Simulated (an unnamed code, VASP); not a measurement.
# HfO2: VASP beside the unnamed code, part 2 of 2

Aim: how closely do two programs agree when they are given the same cell, functional and k mesh? The cell is taken from a series of runs on this material, whose earlier steps may have relaxed, scaled, displaced or heated it; both programs get it as it stands.

VASP 6.6.1 and the unnamed code.

So far: The starting structure; VASP: zone-centre phonons, LDA.

### Step 2. VASP: zone-centre phonons, LDA (continued)

Level of this step: LDA; plane waves and PAW (Hf_pv, O) (VASP).

Numbers of over 12 decimals in the logs are rounded to 6 here.

OUTCAR, selected parts (step 2):

```text
ion  position               nearest neighbor table
   1  0.000  0.000  0.353-   2 2.08   3 2.08   3 2.08   2 2.08   3 2.08   2 2.08
   2  0.333  0.667  0.387-   1 2.08   1 2.08   1 2.08
   3  0.667  0.333  0.320-   1 2.08   1 2.08   1 2.08

  LATTYP: Found a hexagonal cell.
 ALAT       =     3.1956789448
 C/A-ratio  =     8.8582115065

 Subroutine GETGRP returns: Found 12 space group operations
 (whereof  6 operations were pure point group operations)

The static configuration has the point symmetry C_3v.
 The point group associated with its full space group is D_3d.

 Found     12 irreducible k-points:

   k-points           NKPTS =     12   k-points in BZ     NKDIM =     12   number of bands    NBANDS=     17

   dimension x,y,z NGX =    28 NGY =   28 NGZ =  240
   dimension x,y,z NGXF=    56 NGYF=   56 NGZF=  480

   ENCUT  =  600.0 eV  44.10 Ry    6.64 a.u.   6.38  6.38 56.54*2*pi/ulx,y,z

   NELECT =      22.0000    total number of electrons

 k-points in reciprocal lattice and weights: Automatic mesh
   0.00000000  0.00000000  0.00000000       0.012
   0.11111111  0.00000000  0.00000000       0.074
   0.22222222  0.00000000  0.00000000       0.074
   0.33333333  0.00000000  0.00000000       0.074
   0.44444444  0.00000000  0.00000000       0.074
   0.11111111  0.11111111  0.00000000       0.074
   0.22222222  0.11111111  0.00000000       0.148
   0.33333333  0.11111111  0.00000000       0.148
   0.44444444  0.11111111  0.00000000       0.074
   0.22222222  0.22222222  0.00000000       0.074
   0.33333333  0.22222222  0.00000000       0.148
   0.33333333  0.33333333  0.00000000       0.025

 average (electrostatic) potential at core
       1 -47.2447       2 -80.7445       3 -80.7445

  Total       -0.6715760     -0.6715760     -0.4527342     -0.0000000      0.0000000      0.0000000
  in kB       -4.2977351     -4.2977351     -2.8972624     -0.0000000      0.0000000      0.0000000
  external PRESSURE =      -3.8309109 kB  Pullay stress =       0.0000000 kB

  energy-cutoff  :      600.00
  volume of cell :      250.36
      direct lattice vectors                 reciprocal lattice vectors
     3.195678945  0.000000000  0.000000000     0.312922549  0.180665918  0.000000000
    -1.597839472  2.767539149  0.000000000     0.000000000  0.361331835  0.000000000
     0.000000000  0.000000000 28.308000000     0.000000000  0.000000000  0.035325703

 POSITION                                       TOTAL-FORCE (eV/Angst)
 -----------------------------------------------------------------------------------
      0.00000      0.00000     10.00000        -0.000000     -0.000000     -0.000000
     -0.00000      1.84503     10.95434        -0.000000      0.000000     -0.190127
      1.59784      0.92251      9.04566         0.000000     -0.000000      0.190127
 -----------------------------------------------------------------------------------
    total drift:                                0.000000     -0.000000      0.000001

 MACROSCOPIC STATIC DIELECTRIC TENSOR (including local field effects in DFT)
 ------------------------------------------------------
           1.616701     0.000000     0.000000
           0.000000     1.616701     0.000000
           0.000000     0.000000     1.115217
 ------------------------------------------------------

 PIEZOELECTRIC TENSOR (including local field effects)  for field in x, y, z        (C/m^2)
          XX          YY          ZZ          XY          YZ          ZX
  --------------------------------------------------------------------------------
  x     0.00000    -0.00000     0.00000     0.00000     0.00000     0.00000
  y    -0.00000    -0.00000     0.00000    -0.00000     0.00000     0.00000
  z     0.00000    -0.00000     0.00000     0.00000     0.00000     0.00000

 BORN EFFECTIVE CHARGES (including local field effects) (in |e|, cummulative output)
 ---------------------------------------------------------------------------------
 ion    1
    1     6.10189     0.00000     0.00000
    2     0.00000     6.10189     0.00000
    3     0.00000     0.00000     1.01364
 ion    2
    1    -3.05095     0.00000     0.00000
    2     0.00000    -3.05095     0.00000
    3     0.00000    -0.00000    -0.50682
 ion    3
    1    -3.05095     0.00000     0.00000
    2     0.00000    -3.05095     0.00000
    3     0.00000    -0.00000    -0.50682

 Eigenvectors and eigenvalues of the dynamical matrix
 ----------------------------------------------------

   1 f  =   16.823430 THz   105.704725 2PiTHz  561.169205 cm-1    69.576083 meV
             X         Y         Z           dx          dy          dz
      0.000000  0.000000 10.000000    -0.000000   -0.000000    0.000000
     -0.000000  1.845026 10.954336    -0.000000   -0.000000   -0.707107
      1.597839  0.922513  9.045664     0.000000    0.000000    0.707107

   2 f  =   16.110363 THz   101.224397 2PiTHz  537.383873 cm-1    66.627079 meV
             X         Y         Z           dx          dy          dz
      0.000000  0.000000 10.000000    -0.000000   -0.000000    0.390020
     -0.000000  1.845026 10.954336    -0.000000   -0.000000   -0.651109
      1.597839  0.922513  9.045664     0.000000    0.000000   -0.651109

   3 f  =   16.089038 THz   101.090407 2PiTHz  536.672537 cm-1    66.538884 meV
             X         Y         Z           dx          dy          dz
      0.000000  0.000000 10.000000    -0.000000   -0.000000    0.000000
     -0.000000  1.845026 10.954336    -0.000001    0.707107   -0.000000
      1.597839  0.922513  9.045664     0.000001   -0.707107   -0.000000

   4 f  =   16.089038 THz   101.090407 2PiTHz  536.672537 cm-1    66.538884 meV
             X         Y         Z           dx          dy          dz
      0.000000  0.000000 10.000000    -0.000000   -0.000000   -0.000000
     -0.000000  1.845026 10.954336     0.707107    0.000001    0.000000
      1.597839  0.922513  9.045664    -0.707107   -0.000001   -0.000000

   5 f  =    8.820961 THz    55.423734 2PiTHz  294.235595 cm-1    36.480548 meV
             X         Y         Z           dx          dy          dz
      0.000000  0.000000 10.000000    -0.000005   -0.390040   -0.000000
     -0.000000  1.845026 10.954336     0.000008    0.651103   -0.000000
      1.597839  0.922513  9.045664     0.000008    0.651103   -0.000000

   6 f  =    8.820961 THz    55.423734 2PiTHz  294.235595 cm-1    36.480548 meV
             X         Y         Z           dx          dy          dz
      0.000000  0.000000 10.000000     0.390040   -0.000005   -0.000000
     -0.000000  1.845026 10.954336    -0.651103    0.000008   -0.000000
      1.597839  0.922513  9.045664    -0.651103    0.000008   -0.000000

   7 f/i=    0.001287 THz     0.008090 2PiTHz    0.042946 cm-1     0.005325 meV
             X         Y         Z           dx          dy          dz
      0.000000  0.000000 10.000000    -0.864245   -0.317726   -0.000000
     -0.000000  1.845026 10.954336    -0.258861   -0.095166   -0.000000
      1.597839  0.922513  9.045664    -0.258861   -0.095166   -0.000000

   8 f/i=    0.001287 THz     0.008090 2PiTHz    0.042946 cm-1     0.005325 meV
             X         Y         Z           dx          dy          dz
      0.000000  0.000000 10.000000     0.317726   -0.864245    0.000000
     -0.000000  1.845026 10.954336     0.095166   -0.258861    0.000000
      1.597839  0.922513  9.045664     0.095166   -0.258861    0.000000

   9 f/i=    0.001997 THz     0.012545 2PiTHz    0.066600 cm-1     0.008257 meV
             X         Y         Z           dx          dy          dz
      0.000000  0.000000 10.000000    -0.000000    0.000000    0.920807
     -0.000000  1.845026 10.954336    -0.000000    0.000000    0.275785
      1.597839  0.922513  9.045664    -0.000000    0.000000    0.275785

 MACROSCOPIC STATIC DIELECTRIC TENSOR IONIC CONTRIBUTION
 ------------------------------------------------------
           3.113754     0.000000    -0.000000
           0.000000     3.113754    -0.000000
          -0.000000    -0.000000     0.025762
 ------------------------------------------------------

 ELASTIC MODULI CONTR FROM IONIC RELAXATION (kBar)
 Direction    XX          YY          ZZ          XY          YZ          ZX
 --------------------------------------------------------------------------------
 XX        -157.6154   -118.0743   -174.3874      0.0000     59.6168     -0.0000
 YY        -118.0743   -157.6154   -174.3874      0.0000    -59.6168     -0.0000
 ZZ        -174.3874   -174.3874   -220.6174      0.0000     -0.0000     -0.0000
 XY           0.0000      0.0000      0.0000    -19.7705     -0.0000     64.9335
 YZ          59.6168    -59.6168     -0.0000     -0.0000   -179.7707      0.0000
 ZX          -0.0000     -0.0000     -0.0000     64.9335      0.0000   -213.2652
 --------------------------------------------------------------------------------

 PIEZOELECTRIC TENSOR IONIC CONTR  for field in x, y, z        (C/m^2)
          XX          YY          ZZ          XY          YZ          ZX
  --------------------------------------------------------------------------------
  x     0.00000    -0.00000    -0.00000    -0.00000    -0.00000     0.00000
  y     0.00000    -0.00000     0.00000    -0.00000    -0.00000     0.00000
  z    -0.00000    -0.00000    -0.00000    -0.00000     0.00000     0.00000
```

### Step 3. The unnamed code: zone-centre phonons, LDA

The unnamed code runs on its default PAW (the set named soft_2) files.

The same cell, functional (in two slightly different forms) and mesh now go to the unnamed code, which takes its cutoff from its data sets.

input.yaml reads:

```yaml
crystal:
  lattice:
    - [3.1956789448, 0.0, 0.0]
    - [-1.5978394724, 2.7675391486, 0.0]
    - [0.0, 0.0, 28.308]
  atoms:
    - { symbol: Hf, position: [0.0, 0.0, 0.3532570298] }
    - { symbol: O, position: [0.3333333333, 0.6666666667, 0.3869696237] }
    - { symbol: O, position: [0.6666666667, 0.3333333333, 0.3195444359] }
  periodic: [true, true, false]
kpoints:
  mp_grid: { grid: [9, 9, 1] }
hamiltonian:
  xc: lda
scf:
  occupations: { method: fixed }
output:
  eigenvalues: true
phonons:
  method: dfpt
  dielectric: true
```

Run with:

```console
> dft run input.yaml --threads 2 --pin off --max-ram 5120MiB --backend cpu --events-out ev --progress --plain --runs-dir out
```

Output:

```text
Warning: phonons.dielectric: true without phonons.rigid_motions: the static dielectric tensor ε⁰ will be withheld (ε∞, Z* and the rows of modes are given); for a crystal or a slab, whose only rigid motions are the translations, set phonons.rigid_motions: translations
Warning: crystal.symmetry: narrowed to the stabiliser of the run's FFT grids — unitary ops 12 → 6. A phonons.method: dfpt run fills in the rows of the dynamical matrix that it does not solve by its symmetry operations, which is exact only for operations that map its FFT grids onto themselves: filled in by any other, the frequencies could depend on the order in which like atoms are typed, or, by more than the grids' own error, on where the crystal sits among the grids' points. Excluded: 6 operations. The run can therefore solve more perturbations, solve them on more k-points, or both, and cost more. [rest of the remark cut]
Engine: dft, aarch64-unknown-linux-gnu
Pseudopotentials: kind: paw
Pseudopotential: Hf, paw, valence charge 26, recommended cutoff 420 eV (normal), Hf.paw
Pseudopotential: O, paw, valence charge 6, recommended cutoff 420 eV (normal), O.paw
Functional definition: SPW92
  exchange = slater_x
  correlation = pw_c
Crystal: 3 atoms, lattice volume = 250.361 Å³
Basis set: ecut = 420 eV, 4931 PW (Γ), exchange–correlation on 48×48×384 points (8 copies of the dense FFT grid, shifted against one another)
Bands: 23, of which v1, the nominal top of the filled ones, is band 19 counted from 1 (18 counted from 0)
Symmetry: 12 space group operations
k-points: 25 of 81 (irreducible under 2 space group operations, time reversal used)
Non-local potential: Hf, projectors of the file, l = 0: 3, l = 1: 2, l = 2: 2, l = 3: 3
Non-local potential: O, projectors of the file, l = 0: 2, l = 1: 2, l = 2: 1
PAW form: soft (Blöchl's): semilocal exchange-correlation on the pseudo side does not see the compensation charge
PAW frozen core: Hf, regenerated for the run's functional, and the local potential with it (the file was generated under x = pbe(κ = 0.804, μ = 0.219515), c = pbe(β = 0.066725))
PAW frozen core: O, regenerated for the run's functional, and the local potential with it (the file was generated under x = pbe(κ = 0.804, μ = 0.219515), c = pbe(β = 0.066725))
PAW one-centre angular grid: Hf, 590 points (default); XC on 64 Gauss nodes
PAW one-centre angular grid: O, 110 points (default); XC on 64 Gauss nodes
Initial density: superposition of atomic densities (neutral atoms: chi_scale 0, normalization atom), corrected by the library's trained network
Initial wavefunctions: pseudopotential atomic-orbital guess
Functional: x = slater, c = lda
SCF iter   1: F=—  HF=-16592.173953 eV  |F-HF|=—  |Δ(HF+E_count)|=         —  Δρ=8.09e-3  dr2=1.69e-1  ethr=1.77e-3  ⟨swp⟩=6.9  Hψ=3207  notcnv=0  defer=49
preconditioner: auto → none  [insulator: Δε(μ)=4.682 eV  Ē_g=17.693 eV  n_scr=16 (ndim 8)  ℏωp=14.1 eV  f_vac=0.831  ε∞_Penn≈1.6]
SCF iter   2: F=—  HF=-16592.160931 eV  |F-HF|=—  |Δ(HF+E_count)|=   1.30e-2  Δρ=6.99e-3  dr2=9.94e-2  ethr=4.44e-4  ⟨swp⟩=4.1  Hψ=1524  notcnv=0  defer=49
SCF iter   3: F=—  HF=-16592.134717 eV  |F-HF|=—  |Δ(HF+E_count)|=   2.62e-2  Δρ=8.65e-4  dr2=9.01e-4  ethr=2.62e-4  ⟨swp⟩=2.9  Hψ=1242  notcnv=0  defer=49
SCF iter   4: F=—  HF=-16592.134963 eV  |F-HF|=—  |Δ(HF+E_count)|=   2.46e-4  Δρ=1.48e-4  dr2=2.13e-5  ethr=2.37e-6  ⟨swp⟩=3.6  Hψ=1507  notcnv=0  defer=49
SCF iter   5: F=—  HF=-16592.135000 eV  |F-HF|=—  |Δ(HF+E_count)|=   3.71e-5  Δρ=5.15e-5  dr2=3.44e-6  ethr=5.61e-8  ⟨swp⟩=3.8  Hψ=1484  notcnv=0  defer=50
SCF iter   6: F=—  HF=-16592.135006 eV  |F-HF|=—  |Δ(HF+E_count)|=   6.69e-6  Δρ=2.20e-5  dr2=1.18e-6  ethr=9.06e-9  ⟨swp⟩=3.0  Hψ=1290  notcnv=0  defer=49
SCF iter   7: F=—  HF=-16592.135006 eV  |F-HF|=—  |Δ(HF+E_count)|=   4.24e-7  Δρ=4.72e-6  dr2=6.42e-8  ethr=3.12e-9  ⟨swp⟩=3.1  Hψ=1306  notcnv=0  defer=49
SCF iter   8: F=—  HF=-16592.135006 eV  |F-HF|=—  |Δ(HF+E_count)|=   1.16e-8  Δρ=2.04e-6  dr2=1.02e-8  ethr=1.69e-10  ⟨swp⟩=3.6  Hψ=1276  notcnv=0  defer=49
SCF iter   9: F=-16592.135006 eV  HF=-16592.135006 eV  |F-HF|=1.82e-10  |Δ(HF+E_count)|=   3.67e-9  Δρ=2.52e-7  dr2=9.62e-11  ethr=1.00e-12  ⟨swp⟩=22.8  Hψ=7056  notcnv=0
SCF 1 converged in 9 iterations: F = -16592.135006 eV  dr2 = 9.62e-11
  greatest PAW one-centre occupation: 0.999 electrons in one spin orbital (limit 2), on the Hf atom at site 0 (counted from 0), in its partial waves of l = 3
NSCF: frozen V_eff on 2 k-points
DFPT response loops at Γ: preconditioner auto → none (the input reference at scf.mixing.eps_inf says where Resta's filter doesn't serve); β = 0.50; Broyden in place of MSR1
SCF converged after 9 iterations
Free energy (F): -16592.135006 eV
Harris-Foulkes:  -16592.135006 eV  (|F-HF|=1.82e-10)
Internal energy: -16592.135006 eV  (E = F + TS)
E sigma→0 (E₀):  -16592.135006 eV
Fermi energy:    -8.218111 eV
--- Per-component energies (eV) ---
  E_band       = -824.711775
  E_kinetic    = 771.349290
  E_local      = -98297.072958  (includes V_loc(G=0)·N_el)
  E_nonlocal   = -1130.951145
  E_hartree    = 48471.706613
  E_xc         = -442.146640
  E_vxc        = -452.544421  (∫ρ·V_xc dr)
  E_paw        = -6980.548844  (= ΣΔE_a)
  E_vpaw       = 1341.088378  (= ΣTr[D̂ρ^β])
  E_aug_tail   = 0.005056  (compensation charges beyond the density's cutoff)
  E_ewald      = 41012.872537
  E_core_change = 2.651086  (= ΣΔE_core)
  E_smearing   = -0.000000  (= −TS)
  E_closure    = 0.000000  (closes the sum)
  Σ components = -16592.135006   (vs F -16592.135006, Δ=0.00e0)
--- Band table (eV; the first three rows and the last of 25) ---
  k-point 0: bands = [... 15 lower, -11.6142, -8.8860, -8.3785, -8.3785, -3.0155, -3.0155, -2.5386, -0.5969]
  k-point 1: bands = [... 15 lower, -11.4568, -8.9599, -8.6530, -8.5685, -3.0346, -2.7057, -2.1823, -0.5005]
  k-point 2: bands = [... 15 lower, -11.1230, -9.8348, -8.9376, -8.3410, -3.1181, -2.0083, -1.7309, -0.2926]
  k-point 24: bands = [... 15 lower, -10.7497, -9.6647, -9.5640, -8.3383, -2.6915, -2.2363, -1.3495, 1.1472]
--- Phonons (Γ-DFPT): 6 representative perturbations + reference, on 25 of 81 k-points (Σ response iterations 26) ---
  ASR residual: 3.100e-4 → 0.000e0 eV/Å²; symmetrization residual: 2.753e-5 eV/Å²
  The last average, over the group as it would stand without the narrowing to the FFT grids, took up to 3.788e-7 eV/Å² of the zone centre's force constants
  ASR residual per site (eV/Å²): 3.10e-4 1.46e-4 1.46e-4
  Γ frequencies (cm⁻¹): 0.00 0.00 0.00 292.15 292.15 538.07 538.07 541.08 561.46
  ε∞ (high-frequency dielectric tensor):
        1.627752     0.000000     0.000000
        0.000000     1.627752    -0.000000
        0.000000    -0.000000     1.103659
  α∞ (the layer's polarisability for a field applied outside it; Å, Gaussian; ε∞ is over the cell's 28.308 Å):
        1.414124     0.000000     0.000000
        0.000000     1.414124    -0.000000
        0.000000    -0.000000     0.233510
  ε⁰ (static dielectric tensor): not given — the deck does not say what the cell's rigid motions are, and on a molecule in a box or a wire the rigid rotations would enter the sum over the modes at Γ. For a crystal or a slab, whose only rigid motions are the translations, set phonons.rigid_motions: translations.
  Born effective charges Z* (e; rows j = field, columns β = displacement):
    site 0:
         6.15347    0.00000   -0.00000
         0.00000    6.15347   -0.00000
         0.00000    0.00000    0.90263
    site 1:
        -3.07674    0.00000    0.00000
         0.00000   -3.07674    0.00000
        -0.00000   -0.00000   -0.45132
    site 2:
        -3.07674    0.00000    0.00000
         0.00000   -3.07674    0.00000
        -0.00000   -0.00000   -0.45132
  Z* charge neutrality: 5.670e-5 e pre-enforcement
  k-mesh period / interband length: 28.8 Å / 1.34 Å = 21.54 at k = (0.0000, 0.0000, 0.0000), direct gap 5.363 eV — 14 or more, which is no proof of convergence; an axis of the mesh has one division: compare the results on two meshes, or along an axis of vacuum in a longer cell
  optical modes at Γ without the LO–TO term, one row a degenerate level:
      ω (cm⁻¹)  modes    IR ((D/Å)²/amu)
        292.15      2            64.3909
        538.07      2             0.0000
        541.08      1             0.6927
        561.46      1             0.0000
```

Run time: 64 s. Hardware: 2 threads of Arm Neoverse V2, shared host; peak memory 0.9 GiB.

In the SCF lines HF is the Harris–Foulkes energy and dr2 the Hartree energy of the density residual, in eV; the loop may stop once dr2 is under the threshold and the program's other checks hold. Hψ counts applications of the Hamiltonian.

### Step 4. Differences

Known differences besides the potentials themselves: fixed occupations in the unnamed code, narrow Gaussian smearing in VASP; the unnamed code cuts the interaction across the vacuum, VASP repeats the sheet without a dipole correction; the data sets hold 38 valence electrons in the unnamed code (on its default PAW (the set named soft_2) files) and 22 in VASP; the cutoff is 420 eV in the unnamed code and 600 eV in VASP; VASP's log shows a relativistic correction to its local exchange, the unnamed code's none. Total energies have different zeros and are not compared.

The two programs side by side:

```
                  quantity  unnamed  VASP  difference
optical mode 1 to 2 (cm⁻¹)   292.1  294.2     -0.71 %
optical mode 3 to 4 (cm⁻¹)   538.1  536.7     +0.26 %
     optical mode 5 (cm⁻¹)   541.1  537.4     +0.69 %
     optical mode 6 (cm⁻¹)   561.5  561.2     +0.05 %
```

Not compared: the dielectric constant (it scales with the vacuum, whose height the programs need not share). Modes are paired by rising frequency, not by their patterns, so a pair may set unlike modes beside each other; they are those without the splitting of longitudinal modes. Where the cell holds vacuum, a pressure given here is an average over it and none of the material.

### Step 5. Summary of results

* r.m.s. difference of the optical zone-centre modes, each program's sorted by frequency (zone-centre phonons, LDA): 2.1 cm⁻¹
* difference in optical mode 1 to 2 (zone-centre phonons, LDA): -0.7 %

What this shows: The r.m.s. difference of the optical zone-centre modes, each program's sorted by frequency is 2.1 cm⁻¹ (zone-centre phonons, LDA). The data sets hold unlike numbers of valence electrons (38 in the unnamed code and 22 in VASP), so part of the differences may come from the potentials. Among the rows given in per cent, the largest difference of the zone-centre phonons, LDA pair is in optical mode 1 to 2, -0.7 %. Such differences can come from data sets, numerical settings and the points named under the comparisons, not from the functional's error against experiment.

[Lines on the potential files, build, host, timing and source positions are cut from VASP's logs without a mark.]

[Logs are printed without paths, hosts, clocks, repeated set-up lines and the standing remarks that a program may print on its own settings, such as how far it seeks lower states.]

[Hosts, paths, dates, database ids (printed as entryN), source tags and the programs' standing remarks are cut or masked in the printed files.]

[VASP runs that did not converge can be left out without a line of their own.]
